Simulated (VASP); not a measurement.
# LaSi (Pm-3m) in VASP: notebook

LaSi is run at these levels: PBE, r2SCAN; tasks: single point.

Everything below comes from runs of VASP 6.6.1. Logs are shortened: lines on timing, memory, paths and dates and some standing lists are left out, and cuts for length are marked.

### 1 The cell of the first run

Symmetry: Pm-3m, No. 221, cubic system. The conventional cell has a = 3.684 Å, b = 3.684 Å, c = 3.684 Å, α = 90.00°, β = 90.00°, γ = 90.00°. La (site symmetry m-3m) has 8 Si at 3.19 Å and 6 La at 3.68 Å within 4.2 Å. Si (site symmetry m-3m) has 8 La at 3.19 Å and 6 Si at 3.68 Å within 4.2 Å.

### 2 Single point, PBE (25.00 Å³/atom)

File INCAR:

```
SYSTEM = LaSi
ALGO     = Normal         ! electronic algorithm
EDIFF    = 1E-6           ! SCF threshold, eV
ENCUT    = 500            ! plane-wave cutoff, eV
GGA      = PE             ! functional
GGA_COMPAT= .FALSE.      
ISIF     = 2              ! what is computed and relaxed
ISMEAR   = 0              ! smearing method
LASPH    = .TRUE.         ! aspherical terms in the spheres
LCHARG   = .FALSE.        ! write CHGCAR
LMAXMIX  = 6              ! l up to which the mixer works
LREAL    = .FALSE.        ! projectors in reciprocal space
LWAVE    = .FALSE.        ! write WAVECAR
NBANDS   = 14             ! bands
NELM     = 200            ! most SCF steps
PREC     = Accurate       ! precision mode
SIGMA    = 0.05           ! smearing width, eV
```

File KPOINTS:

```
k-points
0
G
  6 6 6
  0 0 0
```

File POSCAR:

```
LaSi
1.0
    3.6841777438      0.0000000000      0.0000000000
    0.0000000000      3.6841777438      0.0000000000
    0.0000000000      0.0000000000      3.6841777438
La Si
1 1
Direct
    0.0000000000      0.0000000000      0.0000000000
    0.5000000000      0.5000000000      0.5000000000
```

Potentials or basis: VASP PAW PBE potentials, release 64 (La, Si).

On the command line:

```console
> cat potpaw_PBE.64/La/POTCAR potpaw_PBE.64/Si/POTCAR > POTCAR
> mpirun -np 1 vasp_std > vasp.out
```

OUTCAR:

```text
SYSTEM = LaSi
   EDIFF = 1E-6
   ENCUT = 500
   GGA = PE
   ISIF = 2
   ISMEAR = 0
   LASPH = .TRUE.
   LREAL = .FALSE.
   NELM = 200
   PREC = Accurate

 ion  position               nearest neighbor table
   1  0.000  0.000  0.000-   2 3.19   2 3.19   2 3.19   2 3.19   2 3.19   2 3.19   2 3.19   2 3.19

   2  0.500  0.500  0.500-   1 3.19   1 3.19   1 3.19   1 3.19   1 3.19   1 3.19   1 3.19   1 3.19

  LATTYP: Found a simple cubic cell.
 ALAT       =     3.6841777438

  Lattice vectors:

 A1 = (   3.6841777438,   0.0000000000,   0.0000000000)
 A2 = (   0.0000000000,   3.6841777438,   0.0000000000)
 A3 = (   0.0000000000,   0.0000000000,   3.6841777438)

Analysis of symmetry for initial positions (statically):
=====================================================================
 Subroutine PRICEL returns:
 Original cell was already a primitive cell.

 Routine SETGRP: Setting up the symmetry group for a
 simple cubic supercell.

 Subroutine GETGRP returns: Found 48 space group operations
 (whereof 48 operations were pure point group operations)
 out of a pool of 48 trial point group operations.

The static configuration has the point symmetry O_h .

Analysis of symmetry for dynamics (positions and initial velocities):
=====================================================================
 Subroutine PRICEL returns:
 Original cell was already a primitive cell.

 Routine SETGRP: Setting up the symmetry group for a
 simple cubic supercell.

 Subroutine GETGRP returns: Found 48 space group operations
 (whereof 48 operations were pure point group operations)
 out of a pool of 48 trial point group operations.

The dynamic configuration has the point symmetry O_h .

 Subroutine INISYM returns: Found 48 space group operations
 (whereof 48 operations are pure point group operations),
 and found     1 'primitive' translations

----------------------------------------------------------------------------------------

                                     Primitive cell

  volume of cell :      50.0060

  direct lattice vectors                    reciprocal lattice vectors
     3.684177744  0.000000000  0.000000000     0.271430987  0.000000000  0.000000000
     0.000000000  3.684177744  0.000000000     0.000000000  0.271430987  0.000000000
     0.000000000  0.000000000  3.684177744     0.000000000  0.000000000  0.271430987

  length of vectors
     3.684177744  3.684177744  3.684177744     0.271430987  0.271430987  0.271430987

  position of ions in fractional coordinates (direct lattice)
     0.000000000  0.000000000  0.000000000
     0.500000000  0.500000000  0.500000000

  ion indices of the primitive-cell ions
   primitive index   ion index
                 1           1
                 2           2

----------------------------------------------------------------------------------------

 KPOINTS: k-points

Automatic generation of k-mesh.
 Grid dimensions read from file:
 generate k-points for:    6    6    6

 Generating k-lattice:

  Cartesian coordinates                     Fractional coordinates (reciprocal lattice)
     0.045238498  0.000000000  0.000000000     0.166666667  0.000000000  0.000000000
     0.000000000  0.045238498  0.000000000     0.000000000  0.166666667  0.000000000
     0.000000000  0.000000000  0.045238498     0.000000000  0.000000000  0.166666667

  Length of vectors
     0.045238498  0.045238498  0.045238498

  Shift w.r.t. Gamma in fractional coordinates (k-lattice)
     0.000000000  0.000000000  0.000000000

 Subroutine IBZKPT returns following result:
 ===========================================

 Found     20 irreducible k-points:

 Following reciprocal coordinates:
            Coordinates               Weight
  0.000000  0.000000  0.000000      1.000000
  0.166667  0.000000  0.000000      6.000000
  0.333333  0.000000  0.000000      6.000000
  0.500000  0.000000  0.000000      3.000000
  0.166667  0.166667  0.000000     12.000000
  0.333333  0.166667  0.000000     24.000000
[... 12 lines left out ...]
  0.500000  0.500000  0.333333      6.000000
  0.500000  0.500000  0.500000      1.000000
   k-points           NKPTS =     20   k-points in BZ     NKDIM =     20   number of bands    NBANDS=     14
   number of dos      NEDOS =    301   number of ions     NIONS =      2
   total plane-waves  NPLWV =  21952
   dimension x,y,z NGX =    28 NGY =   28 NGZ =   28
   dimension x,y,z NGXF=    56 NGYF=   56 NGZF=   56
   ions per type =               1   1
   NGX,Y,Z   is equivalent  to a cutoff of  12.63, 12.63, 12.63 a.u.
   NGXF,Y,Z  is equivalent  to a cutoff of  25.27, 25.27, 25.27 a.u.
 SYSTEM =  LaSi
   PREC   = accura    normal or accurate (medium, high low for compatibility)
   ISTART =      0    job   : 0-new  1-cont  2-samecut
   ICHARG =      2    charge: 1-file 2-atom 10-const
   ISPIN  =      1    spin polarized calculation?
   LNONCOLLINEAR =      F non collinear calculations
   LSORBIT =      F    spin-orbit coupling
   LASPH  =      T    aspherical Exc in radial PAW
   ENCUT  =  500.0 eV  36.75 Ry    6.06 a.u.   6.72  6.72  6.72*2*pi/ulx,y,z
   NELM   =    200;   NELMIN=  2; NELMDL= -5     # of ELM steps
   EDIFF  = 0.1E-05   stopping-criterion for ELM
   LREAL  =      F    real-space projection
   EDIFFG = 0.1E-04   stopping-criterion for IOM
   NSW    =      0    number of steps for IOM
   IBRION =     -1    ionic relax: 0-MD 1-quasi-New 2-CG
   NFREE  =      0    steps in history (QN), initial steepest desc. (CG)
   ISIF   =      2    stress and relaxation
   ISYM   =      2    0-nonsym 1-usesym 2-fastsym
   POTIM  = 0.5000    time-step for ionic-motion
   TEBEG  =    0.0;   TEEND  =   0.0 temperature during run
   PSTRESS=    0.0 pullay stress
   NELECT =      15.0000    total number of electrons
   NUPDOWN=      -1.0000    fix difference up-down
   EMIN   =  10.00;   EMAX   =-10.00  energy-range for DOS
   EFERMI =   0.00;   METHOD = LEGACY
   ISMEAR =     0;   SIGMA  =   0.05  broadening in eV -4-tet -1-fermi 0-gaus
   EFERMI_NEDOS =   21; number of points for ismear=-14 and -15
   IALGO  =     38    algorithm
   IMIX   =      4    mixing-type and parameters
     AMIX     =   0.40;   BMIX     =  1.00
     AMIX_MAG =   1.60;   BMIX_MAG =  1.00
  volume/ion in A,a.u.               =      25.00       168.73
  Fermi-wavevector in a.u.,A,eV,Ry     =   1.095884  2.070921 16.340083  1.200962
  Thomas-Fermi vector in A             =   2.232216
   LORBIT       =      0    0 simple, 1 ext, 2 COOP (PROOUT), +10 PAW based schemes
   GGA     = PE    functional components
   LHFCALC =     F    Hartree Fock is set to
   AEXX    =    0.0000 exact exchange contribution
   IVDW    =     0    specifies the selected vdW correction
   LEPSILON=     F    determine dielectric tensor
   LRPA    =     F    only Hartree local field effects (RPA)
 non-spin polarized calculation
 Gauss-broadening in eV      SIGMA  =   0.05
  energy-cutoff  :      500.00
  volume of cell :       50.01
 maximum number of plane-waves:      1328
 NGX is ok and might be reduce to    28
   NGX = 13   NGY = 13   NGZ = 13

 number of electron      14.9999999 magnetization

 Free energy of the ion-electron system (eV)
  ---------------------------------------------------
  ext. energy  EPLUGINS =         0.00000000
  ---------------------------------------------------
  free energy    TOTEN  =       -11.15574242 eV

  energy without entropy =      -11.15158997  energy(sigma->0) =      -11.15366619

 E-fermi :   8.5497     XC(G=0): -10.2077

 val. band max:        8.5451472529   @ k =   0.3333   0.0000   0.0000
 cond. band min:       8.6133784795   @ k =   0.5000   0.0000   0.0000
 fundamental gap:      0.0682312266
 Fermi energy:         8.5496658226

 k-point     1 :       0.0000    0.0000    0.0000
  band No.  band energies     occupation
      1     -24.0867      2.00000
      2      -7.4644      2.00000
      3      -7.4644      2.00000
      4      -7.4644      2.00000
      5       0.0258      2.00000
      6       7.5020      2.00000
      7       7.5020      2.00000
      8       9.4871      0.00000
      9       9.4871      0.00000
     10       9.4871      0.00000
     11      10.7406      0.00000
     12      10.7406      0.00000
     13      10.7406      0.00000
     14      11.0329      0.00000

 k-point     2 :       0.1667    0.0000    0.0000
  band No.  band energies     occupation
      1     -24.0651      2.00000
      2      -7.7549      2.00000
      3      -7.4376      2.00000
      4      -7.4376      2.00000
      5       0.4401      2.00000
      6       7.2021      2.00000
      7       7.7004      2.00000
      8       9.1801      0.00000
      9       9.1801      0.00000
     10       9.4232      0.00000
     11      10.6424      0.00000
     12      10.7271      0.00000
     13      10.7271      0.00000
     14      10.9841      0.00000

 k-point     3 :       0.3333    0.0000    0.0000
  band No.  band energies     occupation
      1     -24.0214      2.00000
      2      -8.2741      2.00000
      3      -7.3831      2.00000
      4      -7.3831      2.00000
      5       1.4045      2.00000
      6       5.7005      2.00000
      7       8.2165      2.00000
      8       8.5451      1.10170
      9       8.5451      1.10170
     10      10.2975      0.00000
     11      10.3249      0.00000
     12      10.7214      0.00000
     13      10.7214      0.00000
     14      10.9019      0.00000

 k-point     4 :       0.5000    0.0000    0.0000
  band No.  band energies     occupation
      1     -23.9992      2.00000
      2      -8.5100      2.00000
      3      -7.3554      2.00000
      4      -7.3554      2.00000
      5       2.1229      2.00000
      6       4.6912      2.00000
      7       8.2466      2.00000
      8       8.2466      2.00000
      9       8.6134      0.07154
     10      10.0211      0.00000
     11      10.6102      0.00000
     12      10.7274      0.00000
     13      10.7274      0.00000
     14      10.8666      0.00000

 k-point     5 :       0.1667    0.1667    0.0000
  band No.  band energies     occupation
      1     -24.0438      2.00000
      2      -7.7530      2.00000
      3      -7.6821      2.00000
      4      -7.4115      2.00000
      5       0.7761      2.00000
      6       7.1202      2.00000
      7       7.5542      2.00000
      8       8.7500      0.00000
      9       9.0585      0.00000
     10       9.8765      0.00000
     11      10.5538      0.00000
[... 208 lines left out ...]
 k-point    18 :       0.5000    0.3333    0.3333
  band No.  band energies     occupation
      1     -23.8779      2.00000
      2      -8.1941      2.00000
      3      -7.9615      2.00000
      4      -7.9280      2.00000
      5       2.1284      2.00000
      6       5.4448      2.00000
      7       5.6551      2.00000
      8       7.1420      2.00000
      9      10.4850      0.00000
     10      10.5965      0.00000
     11      10.7373      0.00000
     12      11.0359      0.00000
     13      11.0476      0.00000
     14      11.1080      0.00000

 k-point    19 :       0.5000    0.5000    0.3333
  band No.  band energies     occupation
      1     -23.8577      2.00000
      2      -8.1456      2.00000
      3      -8.1456      2.00000
      4      -7.9052      2.00000
      5       2.3513      2.00000
      6       5.3576      2.00000
      7       5.3576      2.00000
      8       6.1404      2.00000
      9      10.6109      0.00000
     10      10.7576      0.00000
     11      10.7576      0.00000
     12      11.0655      0.00000
     13      11.0655      0.00000
     14      11.0973      0.00000

 k-point    20 :       0.5000    0.5000    0.5000
  band No.  band energies     occupation
      1     -23.8377      2.00000
      2      -8.1021      2.00000
      3      -8.1021      2.00000
      4      -8.1021      2.00000
      5       3.0613      2.00000
      6       4.9387      2.00000
      7       4.9387      2.00000
      8       4.9387      2.00000
      9      10.7764      0.00000
     10      10.7764      0.00000
     11      10.7764      0.00000
     12      11.0829      0.00000
     13      11.0829      0.00000
     14      11.0829      0.00000

------------------------ aborting loop because EDIFF is reached ----------------------------------------

  FORCE on cell =-STRESS in cart. coord.  units (eV):
  Direction    XX          YY          ZZ          XY          YZ          ZX
  --------------------------------------------------------------------------------------
  -------------------------------------------------------------------------------------
  Total        0.5059460      0.5059460      0.5059460      0.0000000      0.0000000      0.0000000
  in kB       16.2103741     16.2103741     16.2103741      0.0000000      0.0000000      0.0000000
  external PRESSURE =      16.2103741 kB  Pullay stress =       0.0000000 kB

 VOLUME and BASIS-vectors are now :
 -----------------------------------------------------------------------------
  energy-cutoff  :      500.00
  volume of cell :       50.01
      direct lattice vectors                 reciprocal lattice vectors
     3.684177744  0.000000000  0.000000000     0.271430987  0.000000000  0.000000000
     0.000000000  3.684177744  0.000000000     0.000000000  0.271430987  0.000000000
     0.000000000  0.000000000  3.684177744     0.000000000  0.000000000  0.271430987

 POSITION                                       TOTAL-FORCE (eV/Angst)
 -----------------------------------------------------------------------------------
      0.00000      0.00000      0.00000         0.000000      0.000000      0.000000
      1.84209      1.84209      1.84209         0.000000      0.000000      0.000000
 -----------------------------------------------------------------------------------
    total drift:                               -0.000000      0.000000     -0.000000

  FREE ENERGIE OF THE ION-ELECTRON SYSTEM (eV)
  ---------------------------------------------------
  free  energy   TOTEN  =       -11.1557424159 eV

  energy  without entropy=      -11.1515899701  energy(sigma->0) =      -11.15366619
```

It took 15 s on 1 thread of Intel Xeon 8481C, shared host; peak memory 0.17 GiB.

What came out:

* Free energy: -11.1557 eV
* Pressure: 1.6 GPa
* Band gap on the k mesh: zero (an odd number of electrons rules out a gap without spin polarisation)

Levels at points of the mesh, in eV from the Fermi level:
```
           k point  band 4  band 5  band 6  band 7  band 8  band 9  band 10  band 11  band 12  band 13
(0.00, 0.00, 0.00)  -16.01   -8.52   -1.05   -1.05    0.94    0.94     0.94     2.19     2.19     2.19
(0.50, 0.00, 0.00)  -15.91   -6.43   -3.86   -0.30   -0.30    0.06     1.47     2.06     2.18     2.18
(0.50, 0.50, 0.00)  -15.81   -7.21   -1.28   -1.28   -0.21    1.06     1.98     1.98     2.15     2.15
(0.50, 0.50, 0.50)  -16.65   -5.49   -3.61   -3.61   -3.61    2.23     2.23     2.23     2.53     2.53
```

Caveat: spin-orbit coupling is left out, which moves the levels of the heavy elements; an odd number of electrons without spin polarisation forces a metal; a magnetic or distorted state may lie lower.

### 3 Single point, r2SCAN

This run uses another cell than the first one, of 25.69 Å³/atom.

File POSCAR:

```
LaSi
1.0
    3.7174773379      0.0000000000      0.0000000000
    0.0000000000      3.7174773379      0.0000000000
    0.0000000000      0.0000000000      3.7174773379
La Si
1 1
Direct
    0.0000000000      0.0000000000      0.0000000000
    0.5000000000      0.5000000000      0.5000000000
```

File INCAR.step1:

```
  ALGO = Normal
  EDIFF = 1E-5
  ENCUT = 550
  GGA = PE
  GGA_COMPAT = False
  ISMEAR = 0
  LASPH = True
  LCHARG = False
  LMAXMIX = 6
  LREAL = False
  LWAVE = True
  NBANDS = 14
  NELM = 200
  PREC = Accurate
  SIGMA = 0.05
```

File INCAR.step2:

```
  ALGO = Normal
  EDIFF = 1E-6
  ENCUT = 550
  GGA_COMPAT = False
  ISIF = 2
  ISMEAR = 0
  ISTART = 1
  LASPH = True
  LCHARG = False
  LMAXMIX = 6
  LMIXTAU = True
  LREAL = False
  LWAVE = False
  METAGGA = R2SCAN
  NBANDS = 14
  NELM = 200
  PREC = Accurate
  SIGMA = 0.05
```

File KPOINTS:

```
k-points
0
Gamma
  10 10 10
```

Potentials or basis: VASP PAW PBE potentials, release 64 (La, Si).

On the command line:

```console
> cat potpaw_PBE.64/La/POTCAR potpaw_PBE.64/Si/POTCAR > POTCAR
> cp INCAR.step1 INCAR
> mpirun -np 1 vasp_std > vasp.out
> cp INCAR.step2 INCAR
> mpirun -np 1 vasp_std > vasp.out
```

Wall time 2.3 min (1 thread of Intel Xeon (Emerald Rapids), shared host); peak memory 0.21 GiB.

The run converged. Its results:

```
Free energy            : -39.4384 eV
Pressure               : 0.6 GPa
Band gap on the k mesh : zero (an odd number of electrons rules out a gap without spin polarisation)
```

Levels at points of the mesh, in eV from the Fermi level:
| k point | band 5 | band 6 | band 7 | band 8 | band 9 | band 10 | band 11 | band 12 |
| --- | --- | --- | --- | --- | --- | --- | --- | --- |
| (0.00, 0.00, 0.00) | -8.97 | -0.95 | -0.95 | 0.92 | 0.92 | 0.92 | 2.38 | 2.38 |
| (0.50, 0.00, 0.00) | -6.88 | -4.02 | -0.37 | -0.37 | 0.23 | 1.62 | 2.24 | 2.35 |
| (0.50, 0.50, 0.00) | -7.58 | -1.53 | -1.53 | -0.06 | 1.10 | 2.02 | 2.02 | 2.33 |
| (0.50, 0.50, 0.50) | -5.79 | -3.81 | -3.81 | -3.81 | 2.41 | 2.41 | 2.41 | 2.71 |

Caveat: the PAW data sets were made with another functional, which shifts forces and pressure a little; spin-orbit coupling is left out, which moves the levels of the heavy elements; an odd number of electrons without spin polarisation forces a metal; a magnetic or distorted state may lie lower.

### 4 Single point, r2SCAN (24.93 Å³/atom)

This run uses another cell than the first one, of 24.93 Å³/atom.

File POSCAR:

```
LaSi
1.0
    3.6807958292      0.0000000000      0.0000000000
    0.0000000000      3.6807958292      0.0000000000
    0.0000000000      0.0000000000      3.6807958292
La Si
1 1
Direct
    0.0000000000      0.0000000000      0.0000000000
    0.5000000000      0.5000000000      0.5000000000
```

File INCAR.step1:

```
SYSTEM = LaSi
PREC = Accurate
ENCUT = 550
ISMEAR = 0
SIGMA = 0.05
LREAL = .False.
LASPH = .True.
NELM = 200
NBANDS = 14
GGA = PE
ALGO = Normal
EDIFF = 1E-5
LWAVE = .True.
LCHARG = .False.
GGA_COMPAT = .False.
LMAXMIX = 6
```

File INCAR.step2:

```
SYSTEM = LaSi
PREC = Accurate
ENCUT = 550
EDIFF = 1E-6
ISMEAR = 0
SIGMA = 0.05
LREAL = .False.
LASPH = .True.
NELM = 200
ALGO = Normal
ISIF = 2
LWAVE = .False.
LCHARG = .False.
METAGGA = R2SCAN
LMIXTAU = .True.
NBANDS = 14
ISTART = 1
GGA_COMPAT = .False.
LMAXMIX = 6
```

File KPOINTS:

```
Automatic mesh
0
Gamma
  10 10 10
  0 0 0
```

On the command line:

```console
> cat potpaw_PBE.64/La/POTCAR potpaw_PBE.64/Si/POTCAR > POTCAR
> cp INCAR.step1 INCAR
> mpirun -np 1 vasp_std > vasp.out
> cp INCAR.step2 INCAR
> mpirun -np 1 vasp_std > vasp.out
```

Wall time 2.3 min (1 thread of Intel Xeon (Emerald Rapids), shared host); peak memory 0.21 GiB.

Results (log left out):

- Free energy: -39.4235 eV
- Pressure: 2.6 GPa
- Band gap on the k mesh: zero (an odd number of electrons rules out a gap without spin polarisation)

Levels at points of the mesh, in eV from the Fermi level:
```csv
k point,band 4,band 5,band 6,band 7,band 8,band 9,band 10,band 11,band 12,band 13
"(0.00, 0.00, 0.00)",-16.87,-9.06,-1.03,-1.03,0.96,0.96,0.96,2.46,2.46,2.46
"(0.50, 0.00, 0.00)",-16.76,-6.86,-4.09,-0.40,-0.40,0.20,1.63,2.32,2.43,2.43
"(0.50, 0.50, 0.00)",-16.66,-7.67,-1.52,-1.52,-0.07,1.12,2.04,2.04,2.41,2.41
"(0.50, 0.50, 0.50)",-17.50,-5.79,-3.94,-3.94,-3.94,2.50,2.50,2.50,2.82,2.82
```

Caveat: the PAW data sets were made with another functional, which shifts forces and pressure a little; spin-orbit coupling is left out, which moves the levels of the heavy elements; an odd number of electrons without spin polarisation forces a metal; a magnetic or distorted state may lie lower.

(Part 1 of 2 ends here.)

The gap in the log of VASP goes by the Fermi energy; the results here count the filled bands.